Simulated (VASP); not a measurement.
The cell holds one AlAs (zinc blende) (110) slab, with vacuum along c, ions free to move until forces fall under 0.03 eV/Å, no reconstruction beyond this cell, dipole correction on. Ionisation potential and electron affinity count from the cell's own band edges, surface states included.

```xyz
16
Lattice="5.7324 0.0000 0.0000 0.0000 4.0534 0.0000 0.0000 0.0000 31.4057" Properties=species:S:1:pos:R:3 pbc="T T T"
Al     5.3708     0.0000    22.3064
Al     2.9687     2.0267    20.8891
Al     0.0689     0.0000    18.7168
Al     2.9325     2.0267    16.7476
Al     0.0663     0.0000    14.6581
Al     2.9351     2.0267    12.6888
Al     0.1025     0.0000    10.5166
Al     2.5046     2.0267     9.0992
As     1.5280     0.0000    20.7530
As     4.2115     2.0267    23.0439
As     1.4972     0.0000    16.6923
As     4.3521     2.0267    18.7872
As     1.4859     0.0000    12.6185
As     4.3634     2.0267    14.7134
As     1.3453     0.0000     8.3618
As     4.3942     2.0267    10.6527
```

Computed with PBE GGA, VASP's PBE PAW potentials (set 64) (plane waves; VASP). Run with 400 eV cut-off, 4×5×1 Γ-centred mesh, Gaussian smearing of 0.050 eV, potentials Al As.

Slab and bulk use different k-meshes, so the surface energy is good to a few per cent at best.

Q: Predict its surface energy, ionisation potential, electron affinity.

A: 
```json
{
  "surface_energy": "0.73 J/m²",
  "ionisation_potential": "5.30 eV",
  "electron_affinity": "4.14 eV"
}
```

The cell is a thin slab with vacuum, built from AlAs (zinc blende): (110) face.
